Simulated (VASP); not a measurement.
The cell holds one Pb (fcc) (211) slab, with vacuum along c, ions free to move until forces fall under 0.03 eV/Å, no reconstruction beyond this cell, dipole correction on.

Here is the system:

```yaml
crystal:
  lattice:
    - [8.71071, 0.00000, 0.00000]
    - [0.00000, 3.55613, 0.00000]
    - [0.00000, 0.00000, 25.50547]
  atoms:
    - { symbol: Pb, position: [0.00862, 0.25000, 0.32683] }
    - { symbol: Pb, position: [0.31638, 0.75000, 0.36292] }
    - { symbol: Pb, position: [0.66807, 0.25000, 0.39853] }
    - { symbol: Pb, position: [0.99708, 0.75000, 0.43959] }
    - { symbol: Pb, position: [0.33197, 0.25000, 0.48268] }
    - { symbol: Pb, position: [0.66803, 0.75000, 0.51732] }
    - { symbol: Pb, position: [0.00292, 0.25000, 0.56041] }
    - { symbol: Pb, position: [0.33193, 0.75000, 0.60147] }
    - { symbol: Pb, position: [0.68362, 0.25000, 0.63708] }
    - { symbol: Pb, position: [0.99138, 0.75000, 0.67317] }
```

The numbers are results of PBE GGA, VASP's PBE PAW potentials (set 64) (plane waves; VASP 6.6.1), not measurements. Settings: 400 eV cut-off, 4×8×1 Γ-centred mesh, first-order Methfessel-Paxton smearing of 0.10 eV, potentials Pb_d.

Slab and bulk use different k-meshes, so the surface energy is good to a few per cent at best. Unless said otherwise, spin-orbit coupling is left out, though it shifts the bands of the heavy elements here.

| Quantity | Value |
|---|---|
| surface energy | 0.29 J/m^2 |
| work function | 3.70 eV |
| band gap (on the k-mesh) | none (metal, semimetal or under 0.01 eV) |

The cell is a thin slab with vacuum, built from Pb (fcc): (211) face.
